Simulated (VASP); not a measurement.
VASP runs on Y₃TlC (space group Pm-3m) share one base input (LDA (Ceperley-Alder, Perdew-Zunger), plane waves, VASP's LDA PAW potentials (set 64)) and change the settings named in each case.

KPOINTS:
```
Automatic mesh
0
Gamma
6 6 6
0 0 0
```

INCAR:
```
# general
SYSTEM  = Y3TlC
PREC    = Accurate
ENCUT   = 400
LREAL   = .FALSE.
LASPH   = .TRUE.

# electronic loop
EDIFF   = 1E-6
NELM    = 100
ALGO    = Normal
LMAXMIX = 4

# smearing
ISMEAR  = -1
SIGMA   = 0.136

# ions
ISIF    = 2

# output
LWAVE   = .FALSE.
LCHARG  = .FALSE.
```

POSCAR:
```
Y3TlC
1
    4.9097300000     0.0000000000     0.0000000000
    0.0000000000     4.9097300000     0.0000000000
    0.0000000000     0.0000000000     4.9097300000
Y Tl C
3 1 1
Direct
  0.0000000000   0.5000000000   0.5000000000
  0.5000000000   0.0000000000   0.5000000000
  0.5000000000   0.5000000000   0.0000000000
  0.0000000000   0.0000000000   0.0000000000
  0.5000000000   0.5000000000   0.5000000000
```

POTCAR, in this order: Y_sv Tl_d C (LDA.64 set). Program: vasp_std.

```
change                                                                                                                                                  E (eV/atom)  P (GPa)  −TS (eV)
------------------------------------------------------------------------------------------------------------------------------------------------------  -----------  -------  --------
base run                                                                                                                                                    -7.3378    -4.77   -0.1059
GGA = PS, POTCAR Y_sv Tl_d C (PBE.64 set)                                                                                                                   -7.0990    -2.61   -0.1009
GGA_COMPAT = .FALSE., LNONCOLLINEAR = .TRUE., LSORBIT = .TRUE., MAGMOM = 0.0 0.0 0.0 0.0 0.0 0.0 0.0 0.0 0.0 0.0 0.0 0.0 0.0 0.0 0.0, program vasp_ncl      -7.4406    -4.97   -0.1120
KPOINTS 3×3×3 Γ-centred mesh                                                                                                                                -7.3334    -4.77   -0.1280
```
 Energies of different potentials or functionals have different zeros.

The structure comes from a computed database's Y3TlC entry (Pm-3m); how it stands against other phases isn't given here. The cell was not relaxed at this level.
